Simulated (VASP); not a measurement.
Given:

```
Ti
1.0
    1.44487    -2.50259     0.00000
    1.44487     2.50259     0.00000
    0.00000     0.00000     4.58500
Ti
2
Direct
  0.33333   0.66667   0.25000
  0.66667   0.33333   0.75000
```

Level of theory: PBEsol GGA, VASP's PBE PAW potentials (set 64) (plane waves; VASP). Settings: 480 eV cut-off, 18×18×10 Γ-centred mesh, first-order Methfessel-Paxton smearing of 0.10 eV, potentials Ti_sv.

Each row applies one change to this cell, which was relaxed at other settings and keeps the small stress of the first row; at a fixed cut-off the stress holds a Pulay part, so it need not integrate to ΔE exactly. Stress is in GPa, positive when the cell is compressed.

```json
[
 {"change": "none", "ΔE (meV/atom)": "0.0", "σxx": "0.67", "σyy": "0.67", "σzz": "0.43", "largest shear component, with its sign (GPa)": "0.00", "largest force (eV/Å)": "0.000"},
 {"change": "atom 2 (Ti) moved by 0.020 Å along z", "ΔE (meV/atom)": "0.3", "σxx": "0.68", "σyy": "0.68", "σzz": "0.45", "largest shear component, with its sign (GPa)": "0.00", "largest force (eV/Å)": "0.063"},
 {"change": "atom 2 (Ti) moved by -0.020 Å along z", "ΔE (meV/atom)": "0.3", "σxx": "0.68", "σyy": "0.68", "σzz": "0.45", "largest shear component, with its sign (GPa)": "0.00", "largest force (eV/Å)": "0.063"},
 {"change": "atom 2 (Ti) moved by 0.040 Å along z", "ΔE (meV/atom)": "1.3", "σxx": "0.73", "σyy": "0.73", "σzz": "0.50", "largest shear component, with its sign (GPa)": "0.00", "largest force (eV/Å)": "0.139"},
 {"change": "atom 2 (Ti) moved by -0.040 Å along z", "ΔE (meV/atom)": "1.3", "σxx": "0.73", "σyy": "0.73", "σzz": "0.50", "largest shear component, with its sign (GPa)": "0.00", "largest force (eV/Å)": "0.139"},
 {"change": "atom 2 (Ti) moved by 0.070 Å along z", "ΔE (meV/atom)": "4.4", "σxx": "0.87", "σyy": "0.87", "σzz": "0.70", "largest shear component, with its sign (GPa)": "0.00", "largest force (eV/Å)": "0.276"},
 {"change": "atom 2 (Ti) moved by -0.070 Å along z", "ΔE (meV/atom)": "4.4", "σxx": "0.87", "σyy": "0.87", "σzz": "0.70", "largest shear component, with its sign (GPa)": "0.00", "largest force (eV/Å)": "0.276"},
 {"change": "atom 2 (Ti) moved by 0.100 Å along z", "ΔE (meV/atom)": "9.7", "σxx": "1.05", "σyy": "1.05", "σzz": "1.12", "largest shear component, with its sign (GPa)": "0.00", "largest force (eV/Å)": "0.433"},
 {"change": "atom 2 (Ti) moved by -0.100 Å along z", "ΔE (meV/atom)": "9.7", "σxx": "1.05", "σyy": "1.05", "σzz": "1.12", "largest shear component, with its sign (GPa)": "0.00", "largest force (eV/Å)": "0.433"},
 {"change": "atom 2 (Ti) moved by 0.140 Å along z", "ΔE (meV/atom)": "20.6", "σxx": "1.34", "σyy": "1.34", "σzz": "2.09", "largest shear component, with its sign (GPa)": "0.00", "largest force (eV/Å)": "0.658"},
 {"change": "atom 2 (Ti) moved by -0.140 Å along z", "ΔE (meV/atom)": "20.6", "σxx": "1.34", "σyy": "1.34", "σzz": "2.09", "largest shear component, with its sign (GPa)": "0.00", "largest force (eV/Å)": "0.658"},
 {"change": "atom 2 (Ti) moved by 0.180 Å along z", "ΔE (meV/atom)": "36.3", "σxx": "1.76", "σyy": "1.76", "σzz": "3.25", "largest shear component, with its sign (GPa)": "0.00", "largest force (eV/Å)": "0.926"},
 {"change": "atom 2 (Ti) moved by -0.180 Å along z", "ΔE (meV/atom)": "36.3", "σxx": "1.76", "σyy": "1.76", "σzz": "3.25", "largest shear component, with its sign (GPa)": "0.00", "largest force (eV/Å)": "0.926"}
]
```

Failed runs are left out, and for metals the shear rows, which the mesh's noise covers.

The compound is Ti in the hcp structure.
